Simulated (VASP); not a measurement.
# Pb2SeS (space group P4/mmm): computed properties

The numbers are results of LDA (Ceperley-Alder, Perdew-Zunger), VASP's LDA PAW potentials (set 64) (plane waves; VASP), not measurements.

| Item | Value |
|---|---|
| space group | P4/mmm (123) |
| cell | a = b = 4.2016 Å, c = 5.9730 Å, α = β = γ = 90.00° |
| volume per atom | 26.36 Å³/atom |
| band gap (over mesh and band path) | 0.06 eV |
| smallest direct gap (over mesh and band path) | 0.06 eV |
| Hill bulk modulus | 61.6 GPa |
| Hill shear modulus | 33.6 GPa |
| Poisson's ratio | 0.269 |
| band-edge character without spin-orbit coupling | direct, R to R |
| band gap with spin-orbit coupling | 0.20 eV |
| density | 8.27 g/cm³ |
| optical Γ-point spectrum | 19, 27 (×2), 69 (×2), 79, 98 (×2), 104 cm⁻¹ |
| C11 | 106 GPa |
| C12 | 67.4 GPa |
| C13 | 12.9 GPa |
| C33 | 156 GPa |
| C44 | 19.2 GPa |
| C66 | 70.5 GPa |

Space group P4/mmm (No. 123); a = 4.2016 Å, b = 4.2016 Å, c = 5.9730 Å, α = 90.00°, β = 90.00°, γ = 90.00°

| atom | site | symmetry | x | y | z |
|---|---|---|---|---|---|
| Pb | 1a | 4/mmm | 0.0000 | 0.0000 | 0.0000 |
| Pb | 1d | 4/mmm | 0.5000 | 0.5000 | 0.5000 |
| Se | 1c | 4/mmm | 0.5000 | 0.5000 | 0.0000 |
| S | 1b | 4/mmm | 0.0000 | 0.0000 | 0.5000 |

Unless said otherwise, spin-orbit coupling is left out, though it shifts the bands of the heavy elements here.

The structure comes from a computed database's Pb2SeS entry (P4/mmm); how it stands against other phases isn't given here. It was relaxed first, which changed the volume by -6 %. Symmetry was kept, so distortions that lower it aren't found.
